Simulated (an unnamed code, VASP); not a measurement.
## Ta (Ta(100)) in two plane-wave programs

Wanted: the spread between two codes on one cell, functional and k mesh.

Program: the unnamed code. Level of theory: plane waves, with VASP 6.6.1 beside it; band structure at PBE. Results are calculated unless marked as measured.

## Step 1: Starting point

The cell holds 7 atoms: 7 Ta. Its edges and angles: a = 3.310 Å, b = 3.310 Å, c = 27.930 Å, α = 90.0°, β = 90.0°, γ = 90.0°. Vacuum lies along c.

## Step 2: unnamed code: band structure, PBE

The unnamed code runs on its default PAW (the set named soft_2) files.

Levels along a path test the potential and the projectors away from the mesh points.

Input file input.yaml:

```yaml
crystal:
  lattice:
    - [3.31, 0.0, 0.0]
    - [0.0, 3.31, 0.0]
    - [0.0, 0.0, 27.93]
  atoms:
    - { symbol: Ta, position: [0.0, 0.0, 0.3222341568] }
    - { symbol: Ta, position: [0.5, 0.5, 0.3814894379] }
    - { symbol: Ta, position: [0.0, 0.0, 0.4407447189] }
    - { symbol: Ta, position: [0.5, 0.5, 0.5] }
    - { symbol: Ta, position: [0.0, 0.0, 0.5592552811] }
    - { symbol: Ta, position: [0.5, 0.5, 0.6185105621] }
    - { symbol: Ta, position: [0.0, 0.0, 0.6777658432] }
hamiltonian:
  xc: pbe
  pseudopotentials: { kind: paw }
kpoints:
  mp_grid: { grid: [12, 12, 1] }
  band_path:
    path:
      - [0.5, 0.5, 0.0]
      - [0.46154, 0.46154, 0.0]
      - [0.42308, 0.42308, 0.0]
      - [0.34615, 0.34615, 0.0]
      - [0.30769, 0.30769, 0.0]
      - [0.23077, 0.23077, 0.0]
      - [0.19231, 0.19231, 0.0]
      - [0.15385, 0.15385, 0.0]
      - [0.07692, 0.07692, 0.0]
      - [0.03846, 0.03846, 0.0]
      - [0.0, 0.0, 0.0]
      - [0.0, 0.03846, 0.0]
      - [0.0, 0.07692, 0.0]
      - [0.0, 0.15385, 0.0]
      - [0.0, 0.19231, 0.0]
      - [0.0, 0.26923, 0.0]
      - [0.0, 0.30769, 0.0]
      - [0.0, 0.38462, 0.0]
      - [0.0, 0.42308, 0.0]
      - [0.0, 0.46154, 0.0]
      - [0.0, 0.5, 0.0]
      - [0.03846, 0.5, 0.0]
      - [0.11538, 0.5, 0.0]
      - [0.15385, 0.5, 0.0]
      - [0.19231, 0.5, 0.0]
      - [0.26923, 0.5, 0.0]
      - [0.30769, 0.5, 0.0]
      - [0.38462, 0.5, 0.0]
      - [0.42308, 0.5, 0.0]
      - [0.5, 0.5, 0.0]
    npoints: 1
scf:
  occupations: { method: fermi_dirac, width: 0.1 }
  n_extra_bands: 9
efield:
  axis: 3
  dipole_correction: true
  ramp_width: 0.04
output:
  forces: true
  eigenvalues: true
```

On the command line:

```sh
$ dft run input.yaml --threads 4 --pin off --max-ram 9216MiB --backend cpu --events-out ev --progress --plain --runs-dir out
```

Numbers of over 12 decimals in the logs are rounded to 6 here.

What it wrote:

```text
scf.n_extra_bands = 9 over 46 filled bands (N_el = 91.0): the run solves 55 bands
Engine: dft, aarch64-unknown-linux-gnu
Pseudopotentials: kind: paw
Pseudopotential: Ta, paw, valence charge 13, recommended cutoff 420 eV (normal), Ta.paw
Functional definition: PBE
  parameter kappa = 0.804
  parameter beta = 0.066725
  exchange = pbe_x(kappa = kappa, mu = beta*pi^2/3)
  correlation = pbe_c(beta = beta)
Crystal: 7 atoms, lattice volume = 306.004 Å³
Basis set: ecut = 420 eV, 6045 PW (Γ), exchange–correlation on 48×48×384 points (8 copies of the dense FFT grid, shifted against one another)
Bands: 55, of which v1, the nominal top of the filled ones, is band 46 counted from 1 (45 counted from 0)
Symmetry: 8 space group operations
k-points: 28 of 144
Non-local potential: Ta, projectors of the file, l = 0: 3, l = 1: 2, l = 2: 2, l = 3: 1
PAW form: soft (Blöchl's): semilocal exchange-correlation on the pseudo side does not see the compensation charge
PAW one-centre angular grid: Ta, 590 points (default); XC on 64 Gauss nodes
Initial density: superposition of atomic densities (neutral atoms: chi_scale 0, normalization atom), corrected by the library's trained network
Initial wavefunctions: pseudopotential atomic-orbital guess
Functional: x = pbe(κ = 0.804, μ = 0.219515), c = pbe(β = 0.066725)
SCF iter   1: F=—  HF=-69522.288950 eV  |F-HF|=—  |Δ(HF+E_count)|=         —  Δρ=8.73e-3  dr2=5.79e0  ethr=1.77e-3  p=0.000 e·Å  D=5.45e-14 V/Å  ΔV_dip=-0.00 eV  dr2_dipole=1.48e-6  V_vac-E_F(+/−)=4.22/4.22 eV  ⟨swp⟩=9.2  Hψ=7530  notcnv=0
efield: sawtooth ramp at fractional position 0.9800 (placed from the atoms, in the widest stretch of the axis that holds none; the zero of the levels goes with the place), width 0.0400; the density the first Hamiltonian is built on has a dipole p = 0.000 e·Å; the dipole correction subtracts the counter field D = 5.45e-14 V/Å, which shifts the + side's vacuum level by -0.00 eV against the − side's; the planar-averaged density in the ramp window peaks in size at 1.9e-5 e/Å³
preconditioner: auto → LDOS  [metal: Δε(μ)=0.004 eV  Ē_g=3.601 eV  σ=0.100 eV  W_gap=0.01  n_scr=62 (ndim 8)  ℏωp=12.6 eV  f_vac=0.506  D(μ)=6.61/eV (n_scr^D=36)  β→1.0]
SCF iter   2: F=—  HF=-69522.187783 eV  |F-HF|=—  |Δ(HF+E_count)|=   1.01e-1  Δρ=5.23e-3  dr2=1.13e0  ethr=1.77e-3  p=-0.000 e·Å  D=-3.02e-5 V/Å  ΔV_dip=0.00 eV  dr2_dipole=1.98e-6  V_vac-E_F(+/−)=3.90/3.90 eV  ⟨swp⟩=3.7  Hψ=2185  notcnv=0
SCF iter   3: F=—  HF=-69522.152177 eV  |F-HF|=—  |Δ(HF+E_count)|=   3.56e-2  Δρ=8.06e-4  dr2=1.96e-2  ethr=1.24e-3  p=-0.000 e·Å  D=-1.05e-5 V/Å  ΔV_dip=0.00 eV  dr2_dipole=7.47e-8  V_vac-E_F(+/−)=3.99/3.99 eV  ⟨swp⟩=2.0  Hψ=1696  notcnv=0
SCF iter   4: F=—  HF=-69522.153164 eV  |F-HF|=—  |Δ(HF+E_count)|=   9.88e-4  Δρ=2.42e-4  dr2=3.43e-4  ethr=2.15e-5  p=-0.000 e·Å  D=-2.63e-6 V/Å  ΔV_dip=0.00 eV  dr2_dipole=4.74e-11  V_vac-E_F(+/−)=3.98/3.98 eV  ⟨swp⟩=2.0  Hψ=1905  notcnv=0
SCF iter   5: F=—  HF=-69522.153259 eV  |F-HF|=—  |Δ(HF+E_count)|=   9.44e-5  Δρ=9.22e-5  dr2=1.95e-4  ethr=3.77e-7  p=-0.000 e·Å  D=-2.21e-6 V/Å  ΔV_dip=0.00 eV  dr2_dipole=9.48e-10  V_vac-E_F(+/−)=3.99/3.99 eV  ⟨swp⟩=3.0  Hψ=2326  notcnv=0
SCF iter   6: F=—  HF=-69522.153262 eV  |F-HF|=—  |Δ(HF+E_count)|=   3.58e-6  Δρ=3.73e-5  dr2=2.94e-5  ethr=2.15e-7  p=-0.000 e·Å  D=-2.62e-7 V/Å  ΔV_dip=0.00 eV  dr2_dipole=2.04e-11  V_vac-E_F(+/−)=3.99/3.99 eV  ⟨swp⟩=1.6  Hψ=1585  notcnv=0
SCF iter   7: F=—  HF=-69522.153558 eV  |F-HF|=—  |Δ(HF+E_count)|=   2.95e-4  Δρ=7.67e-6  dr2=1.45e-6  ethr=3.23e-8  p=-0.000 e·Å  D=-4.57e-7 V/Å  ΔV_dip=0.00 eV  dr2_dipole=1.12e-10  V_vac-E_F(+/−)=4.00/4.00 eV  ⟨swp⟩=1.9  Hψ=1737  notcnv=0
SCF iter   8: F=-69522.153558 eV  HF=-69522.153558 eV  |F-HF|=3.08e-8  |Δ(HF+E_count)|=   1.17e-7  Δρ=2.68e-6  dr2=7.76e-8  ethr=1.10e-10  p=0.000 e·Å  D=7.22e-8 V/Å  ΔV_dip=-0.00 eV  dr2_dipole=6.20e-12  V_vac-E_F(+/−)=4.00/4.00 eV  ⟨swp⟩=10.1  Hψ=8371  notcnv=0
SCF 1 converged in 8 iterations: F = -69522.153558 eV  dr2 = 7.76e-8
  greatest PAW one-centre occupation: 0.999 electrons in one spin orbital (limit 2), on the Ta atom at site 5 (counted from 0), in its partial waves of l = 0
NSCF: frozen V_eff on 30 k-points
efield: sawtooth ramp at fractional position 0.9800 (kept from the solve that this one continues, or follows in the run), width 0.0400; the density the first Hamiltonian is built on has a dipole p = 0.000 e·Å; the dipole correction subtracts the counter field D = 7.22e-8 V/Å, which shifts the + side's vacuum level by -0.00 eV against the − side's; the planar-averaged density in the ramp window peaks in size at 1.5e-6 e/Å³
SCF converged after 8 iterations
Free energy (F): -69522.153558 eV
Harris-Foulkes:  -69522.153558 eV  (|F-HF|=3.08e-8)
Internal energy: -69521.906226 eV  (E = F + TS)
E sigma→0 (E₀):  -69522.029892 eV
Entropy (-TS):   -0.247331 eV (-35.333 meV/atom)
Fermi energy:    5.581818 eV
Dipole field:    D = -0.000003 V/Å  (p = -0.000004 e·Å, saw-weighted, corrected)
Work function:   Φ+ = 3.9986 eV   Φ− = 3.9986 eV
Levels:          The Fermi level and band energies are counted from a zero that moves with the ramp; work functions are not
--- Per-component energies (eV) ---
  E_band       = -1937.981741
  E_kinetic    = 2547.877198
  E_local      = -113419.549827  (includes V_loc(G=0)·N_el)
  E_nonlocal   = 102.068344
  E_hartree    = 55519.164181
  E_xc         = -1521.984767
  E_vxc        = -1418.622493  (∫ρ·V_xc dr)
  E_paw        = -58774.546265  (= ΣΔE_a)
  E_vpaw       = -788.040056  (= ΣTr[D̂ρ^β])
  E_aug_tail   = 0.000983  (compensation charges beyond the density's cutoff)
  E_efield     = 0.000000  (sawtooth field / dipole correction)
  E_vefield    = 0.000000  (∫n·V_field dr)
  E_ewald      = 46025.063926
  E_smearing   = -0.247331  (= −TS)
  E_closure    = -0.000000  (closes the sum)
  Σ components = -69522.153558   (vs F -69522.153558, Δ=0.00e0)
--- Forces (eV/Å), atoms counted from 1 ---
  atom   1  Ta    -0.00000000     0.00000000     1.17727639
  atom   2  Ta    -0.00000000     0.00000000    -1.11834372
  atom   3  Ta     0.00000000     0.00000000    -0.34625919
  atom   4  Ta    -0.00000000     0.00000000     0.00000117
  atom   5  Ta    -0.00000000     0.00000000     0.34625162
  atom   6  Ta     0.00000000     0.00000000     1.11834370
  atom   7  Ta     0.00000000     0.00000000    -1.17726647
  max |Σ_I F_I| component: 3.51e-6 eV/Å
--- Band table (eV; the first three rows and the last of 28) ---
  k-point 0: bands = [... 42 lower, 6.0469, 6.0469, 6.1168, 6.1168, 6.2594, 6.2594, 6.3452, 6.7010, ... 5 higher]
  k-point 1: bands = [... 42 lower, 5.8244, 5.8595, 6.0976, 6.1018, 6.2006, 6.2320, 6.2419, 6.5919, ... 5 higher]
  k-point 2: bands = [... 42 lower, 5.4045, 5.5330, 5.6941, 5.8824, 5.9543, 6.4736, 6.4797, 6.5465, ... 5 higher]
  k-point 27: bands = [... 42 lower, 4.3501, 5.1361, 5.1361, 6.2219, 6.2219, 7.7030, 7.7030, 7.8552, ... 5 higher]
```

It took 21 s on 4 threads of Arm Neoverse V1, shared host; peak memory 0.85 GiB; 81 s of CPU time.

(Continued in part 2 of 2.)

[Lines on the potential files, build, host, timing and source positions are cut from VASP's logs without a mark.]

[Logs are printed without paths, hosts, clocks, repeated set-up lines and the standing remarks that a program may print on its own settings, such as how far it seeks lower states.]

[Hosts, paths, dates, database ids (printed as entryN), source tags and the programs' standing remarks are cut or masked in the printed files.]
